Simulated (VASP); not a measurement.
All values below come from PBE GGA, VASP's PBE PAW potentials (set 64) (plane waves; VASP).

A VASP calculation is set up with these files.

### INCAR
```
# general
SYSTEM  = Cs2O2
PREC    = Accurate
ENCUT   = 500   # plane-wave cut-off (eV)
LREAL   = .False.
LASPH   = .True.   # aspherical one-centre terms
ICHARG  = 11   # fixed density

# electronic loop
EDIFF   = 1E-6   # SCF stop (eV)
NELM    = 100   # most electronic steps
ALGO    = Normal   # blocked Davidson
LMAXMIX = 4   # l cut-off of mixed one-centre charges

# smearing
ISMEAR  = 0   # Gaussian
SIGMA   = 0.05   # width (eV)

# functional
GGA     = PE   # PBE

# output
LWAVE   = .False.
LCHARG  = .False.
```

File POSCAR:
```
Cs2O2
1
   -2.1970455086     3.2867971649     3.8117465423
    2.1970455086    -3.2867971649     3.8117465423
    2.1970455086     3.2867971649    -3.8117465423
Cs O
2 2
Direct
  0.2556175439   0.2556175439   0.0000000000
  0.7443824561   0.7443824561   0.0000000000
  0.6154515971   0.0000000000   0.6154515971
  0.3845484029   0.0000000000   0.3845484029
```

KPOINTS:
```
k-points along high-symmetry lines
8
Line-mode
Reciprocal
  0.000000   0.000000   0.000000 ! GAMMA
  0.500000   0.500000  -0.500000 ! X

  0.500000   0.500000  -0.500000 ! X
  0.332202   0.667798  -0.332202 ! F_2

 -0.332202   0.332202   0.332202 ! SIGMA_0
  0.000000   0.000000   0.000000 ! GAMMA

  0.000000   0.000000   0.000000 ! GAMMA
  0.431377  -0.431377   0.431377 ! Y_0

  0.568623   0.431377  -0.431377 ! U_0
  0.500000   0.500000  -0.500000 ! X

  0.000000   0.000000   0.000000 ! GAMMA
  0.000000   0.500000   0.000000 ! R

  0.000000   0.500000   0.000000 ! R
  0.250000   0.250000   0.250000 ! W

  0.250000   0.250000   0.250000 ! W
  0.500000   0.000000   0.000000 ! S

  0.500000   0.000000   0.000000 ! S
  0.000000   0.000000   0.000000 ! GAMMA

  0.000000   0.000000   0.000000 ! GAMMA
  0.000000   0.000000   0.500000 ! T

  0.000000   0.000000   0.500000 ! T
  0.250000   0.250000   0.250000 ! W
```

POTCAR, in this order: Cs_sv O (PBE.64 set). Program: vasp_std. Read from the step before: CHGCAR.

The resulting files:

File OSZICAR:
```
       N       E                     dE             d eps       ncg     rms          rms(c)
DAV:   1     0.207684182389E+03    0.20768E+03   -0.13448E+04  3344   0.132E+03
DAV:   2     0.248836069955E+01   -0.20520E+03   -0.19953E+03  4429   0.249E+02
DAV:   3    -0.151250470598E+02   -0.17613E+02   -0.17235E+02  4146   0.839E+01
DAV:   4    -0.154663792184E+02   -0.34133E+00   -0.33953E+00  4525   0.109E+01
DAV:   5    -0.154718692600E+02   -0.54900E-02   -0.54852E-02  4192   0.113E+00
DAV:   6    -0.154719956388E+02   -0.12638E-03   -0.12635E-03  4432   0.145E-01
DAV:   7    -0.154719988973E+02   -0.32585E-05   -0.32584E-05  4147   0.193E-02
DAV:   8    -0.154719989694E+02   -0.72102E-07   -0.72084E-07  3395   0.295E-03
   1 F= -.15471999E+02 E0= -.15471999E+02  d E =-.898262E-14
```

OUTCAR:
```
 val. band max:        2.2291289050   @ k =   0.0000   0.0000   0.0000

 cond. band min:       3.9041025862   @ k =   0.1233  -0.1233   0.1233



 k-point     1 :       0.0000    0.0000    0.0000
  band No.  band energies     occupation
      1     -19.9923      2.00000
      2     -19.4761      2.00000
      3     -17.7508      2.00000
      4     -12.1345      2.00000
      5      -7.1874      2.00000
      6      -7.0419      2.00000
      7      -6.4164      2.00000
      8      -6.2582      2.00000
      9      -6.0939      2.00000
     10      -5.9286      2.00000
     11      -2.9292      2.00000
     12      -1.4818      2.00000
     13      -1.4539      2.00000
     14       1.6057      2.00000
     15       2.2291      2.00000
     16       4.0193      0.00000
     17       4.3631      0.00000
     18       5.1624      0.00000
     19       6.4259      0.00000

 k-point     2 :       0.0714    0.0714   -0.0714
  band No.  band energies     occupation
      1     -19.9801      2.00000
      2     -19.4860      2.00000
      3     -17.7560      2.00000
      4     -12.1399      2.00000
      5      -7.1809      2.00000
      6      -6.9887      2.00000
      7      -6.4469      2.00000
      8      -6.2336      2.00000
      9      -6.1603      2.00000
     10      -5.9208      2.00000
     11      -2.9190      2.00000
     12      -1.4682      2.00000
     13      -1.4621      2.00000
     14       1.6179      2.00000
     15       2.1936      2.00000
     16       4.1035      0.00000
     17       4.4510      0.00000
     18       5.2683      0.00000
     19       6.3847      0.00000

 k-point     3 :       0.1429    0.1429   -0.1429
  band No.  band energies     occupation
      1     -19.9455      2.00000
      2     -19.5133      2.00000
      3     -17.7710      2.00000
      4     -12.1553      2.00000
      5      -7.1627      2.00000
      6      -6.8381      2.00000
      7      -6.5148      2.00000
      8      -6.3372      2.00000
...
```

The density is held fixed in this step, so its total energy and stress have no physical meaning. Unless said otherwise, spin-orbit coupling is left out, though it shifts the bands of the heavy elements here.

The structure comes from a computed database's Cs2O2 entry (Immm); how it stands against other phases isn't given here. It was relaxed first.
